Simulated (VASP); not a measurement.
These are PBEsol GGA, VASP's PBE PAW potentials (set 64) (plane waves; VASP 6.6.1) values and carry that method's errors.

A VASP calculation is set up with these files.

POSCAR:
```
Pb
1
    0.0000000000     2.4642490688     2.4642490688
    2.4642490688    -0.0000000000     2.4642490688
    2.4642490688     2.4642490688    -0.0000000000
Pb
1
Direct
  0.0000000000   0.0000000000   0.0000000000
```

**KPOINTS**
```
kpoints
0
Gamma
  12 12 12
```

### INCAR
```
# general
SYSTEM  = Pb
PREC    = Accurate
ENCUT   = 480   # plane-wave cut-off (eV)
LREAL   = .FALSE.   # projection in real space or not
LASPH   = .TRUE.   # aspherical one-centre terms

# electronic loop
EDIFF   = 1E-7   # SCF stop (eV)
NELM    = 100   # most electronic steps
ALGO    = Normal   # blocked Davidson
LMAXMIX = 4   # l cut-off of mixed one-centre charges

# smearing
ISMEAR  = 1   # Methfessel-Paxton
SIGMA   = 0.1   # width (eV)

# functional
GGA     = PS   # PBEsol

# ions
IBRION  = 2
NSW     = 40   # most ionic steps
ISIF    = 3   # ions, shape and volume
EDIFFG  = -0.01   # ionic stop
PSTRESS = 200   # kbar

# output
LWAVE   = .FALSE.
LCHARG  = .FALSE.
```

POTCAR, in this order: Pb_d (PBE.64 set). Program: vasp_std.

What VASP printed:

**OSZICAR**
```
       N       E                     dE             d eps       ncg     rms          rms(c)
DAV:   1     0.996630616162E+02    0.99663E+02   -0.71067E+03  1601   0.142E+03
DAV:   2     0.551835929457E+00   -0.99111E+02   -0.97445E+02  1632   0.316E+02
DAV:   3    -0.389598978709E+01   -0.44478E+01   -0.43661E+01  1903   0.792E+01
DAV:   4    -0.399559227483E+01   -0.99602E-01   -0.99482E-01  1880   0.131E+01
DAV:   5    -0.400000672865E+01   -0.44145E-02   -0.44141E-02  2011   0.251E+00    0.588E-01
DAV:   6    -0.398648012177E+01    0.13527E-01   -0.20732E-02  1919   0.280E+00    0.275E-01
DAV:   7    -0.398314532410E+01    0.33348E-02   -0.82924E-03  1899   0.165E+00    0.880E-02
DAV:   8    -0.398292746563E+01    0.21786E-03   -0.36699E-04  2262   0.392E-01    0.100E-02
DAV:   9    -0.398292447902E+01    0.29866E-05   -0.83665E-06  1940   0.595E-02    0.444E-03
DAV:  10    -0.398292415046E+01    0.32856E-06   -0.49071E-07  1739   0.744E-03    0.148E-04
DAV:  11    -0.398292412115E+01    0.29311E-07   -0.11396E-08   984   0.140E-03
   1 F= -.24695557E+00 E0= -.24658367E+00  d E =-.246956E+00
       N       E                     dE             d eps       ncg     rms          rms(c)
DAV:   1    -0.722231040150E+02   -0.68240E+02   -0.11025E+03  1806   0.426E+02    0.512E+01
DAV:   2    -0.369677058251E+01    0.68526E+02   -0.17096E+02  1707   0.416E+02    0.120E+01
DAV:   3    -0.971242370992E+00    0.27255E+01   -0.11266E+01  2159   0.889E+01    0.341E+00
DAV:   4    -0.117805251110E+01   -0.20681E+00   -0.18334E+00  2404   0.289E+01    0.109E+00
DAV:   5    -0.124194724822E+01   -0.63895E-01   -0.23767E-01  1877   0.104E+01    0.440E-01
DAV:   6    -0.124288559175E+01   -0.93834E-03   -0.25544E-02  1888   0.449E+00    0.151E-01
DAV:   7    -0.124226930476E+01    0.61629E-03   -0.32436E-03  1874   0.130E+00    0.221E-02
DAV:   8    -0.124234561602E+01   -0.76311E-04   -0.19580E-04  2015   0.188E-01    0.984E-03
DAV:   9    -0.124234672192E+01   -0.11059E-05   -0.24929E-05  2020   0.146E-01    0.508E-04
DAV:  10    -0.124234688268E+01   -0.16076E-06   -0.58148E-07  1773   0.958E-03    0.271E-04
DAV:  11    -0.124234684783E+01    0.34853E-07   -0.13677E-08   900   0.282E-03
   2 F= 0.84344955E+00 E0= 0.84368913E+00  d E =0.109041E+01
       N       E                     dE             d eps       ncg     rms          rms(c)
DAV:   1    -0.218398885023E+02   -0.20598E+02   -0.80601E+02  1776   0.938E+02    0.224E+01
DAV:   2    -0.701196483447E+01    0.14828E+02   -0.51101E+01  1879   0.138E+02    0.876E+00
DAV:   3    -0.377591437697E+01    0.32361E+01   -0.13649E+01  1895   0.737E+01    0.124E+00
DAV:   4    -0.374369248900E+01    0.32222E-01   -0.44867E-01  2134   0.111E+01    0.484E-01
DAV:   5    -0.374342139820E+01    0.27109E-03   -0.89909E-02  2173   0.494E+00    0.254E-01
DAV:   6    -0.372814260101E+01    0.15279E-01   -0.12904E-02  1756   0.144E+00    0.515E-02
DAV:   7    -0.372780211913E+01    0.34048E-03   -0.10808E-03  1741   0.445E-01    0.548E-03
DAV:   8    -0.372778920673E+01    0.12912E-04   -0.25145E-05  1743   0.614E-02    0.218E-03
DAV:   9    -0.372778796392E+01    0.12428E-05   -0.17823E-06  1917   0.244E-02    0.815E-04
DAV:  10    -0.372778808654E+01   -0.12263E-06   -0.45541E-08  1005   0.311E-03    0.252E-04
DAV:  11    -0.372778811233E+01   -0.25784E-07   -0.14648E-08   867   0.241E-03
   3 F= -.70865853E+00 E0= -.70866414E+00  d E =-.461703E+00
       N       E                     dE             d eps       ncg     rms          rms(c)
DAV:   1    -0.372487105390E+01    0.29170E-02   -0.10484E+00  1860   0.243E+01    0.101E+00
DAV:   2    -0.369269495845E+01    0.32176E-01   -0.62264E-02  1836   0.613E+00    0.351E-01
DAV:   3    -0.368824326852E+01    0.44517E-02   -0.17104E-02  2119   0.306E+00    0.268E-02
DAV:   4    -0.368825415704E+01   -0.10889E-04   -0.22962E-04  1652   0.175E-01    0.156E-02
DAV:   5    -0.368828032218E+01   -0.26165E-04   -0.93241E-05  1671   0.858E-02    0.726E-03
DAV:   6    -0.368827981321E+01    0.50897E-06   -0.33859E-06  1850   0.314E-02    0.121E-03
DAV:   7    -0.368827918367E+01    0.62954E-06   -0.48885E-07  1678   0.577E-03    0.301E-04
DAV:   8    -0.368827917329E+01    0.10376E-07   -0.78693E-09   837   0.997E-04
   4 F= -.71321547E+00 E0= -.71331746E+00  d E =-.466260E+00
       N       E                     dE             d eps       ncg     rms          rms(c)
DAV:   1    -0.367597882396E+01    0.12300E-01   -0.36520E-01  1860   0.145E+01    0.595E-01
DAV:   2    -0.366485996625E+01    0.11119E-01   -0.21494E-02  1836   0.360E+00    0.208E-01
DAV:   3    -0.366330645819E+01    0.15535E-02   -0.59726E-03  2116   0.181E+00    0.159E-02
DAV:   4    -0.366331142528E+01   -0.49671E-05   -0.80900E-05  1658   0.105E-01    0.917E-03
DAV:   5    -0.366332214002E+01   -0.10715E-04   -0.32341E-05  1671   0.516E-02    0.439E-03
DAV:   6    -0.366332206149E+01    0.78529E-07   -0.12831E-06  1847   0.200E-02    0.755E-04
DAV:   7    -0.366332167288E+01    0.38861E-06   -0.19517E-07  1669   0.387E-03    0.175E-04
DAV:   8    -0.366332166932E+01    0.35609E-08   -0.28078E-09   801   0.584E-04
   5 F= -.71392772E+00 E0= -.71406479E+00  d E =-.466972E+00
```

File OUTCAR:
```
------------------------ aborting loop because EDIFF is reached ----------------------------------------
  FORCE on cell =-STRESS in cart. coord.  units (eV):
  Direction    XX          YY          ZZ          XY          YZ          ZX
  --------------------------------------------------------------------------------------
  Total        2.9542308      2.9542308      2.9542308      0.0000000      0.0000000     -0.0000000
  in kB      200.3279887    200.3279887    200.3279887      0.0000000      0.0000000     -0.0000000
  external PRESSURE =       0.3279887 kB  Pullay stress =     200.0000000 kB
  volume of cell :       23.63
      direct lattice vectors                 reciprocal lattice vectors
     0.000000000  2.277514367  2.277514367    -0.219537583  0.219537583  0.219537583
     2.277514367  0.000000000  2.277514367     0.219537583 -0.219537583  0.219537583
     2.277514367  2.277514367  0.000000000     0.219537583  0.219537583 -0.219537583
 POSITION                                       TOTAL-FORCE (eV/Angst)
 -----------------------------------------------------------------------------------
      0.00000      0.00000      0.00000         0.000000      0.000000      0.000000
 -----------------------------------------------------------------------------------
    total drift:                               -0.000000     -0.000000     -0.000000
  FREE ENERGIE OF THE ION-ELECTRON SYSTEM (eV)
  ---------------------------------------------------
  free  energy   TOTEN  =        -3.6633216693 eV

  energy  without entropy=       -3.6637328682  energy(sigma->0) =       -3.66345874
  enthalpy is  TOTEN    =        -0.7139277215 eV   P V=        2.9493939478

 reached required accuracy - stopping structural energy minimisation
```
(Selected blocks of OUTCAR.)

### CONTCAR
```
Pb
   1.00000000000000
     0.0000000000000000    2.2775143670035547    2.2775143670035547
     2.2775143670035547    0.0000000000000000    2.2775143670035547
     2.2775143670035547    2.2775143670035547    0.0000000000000000
  Pb
     1
Direct
     0.0000000000000000    0.0000000000000000    0.0000000000000000
```

Energy and stress use the plane-wave basis of the starting cell.

The compound is Pb in the fcc structure. This run relaxes it under an external pressure of 20 GPa. Symmetry was kept, so distortions that lower it aren't found.
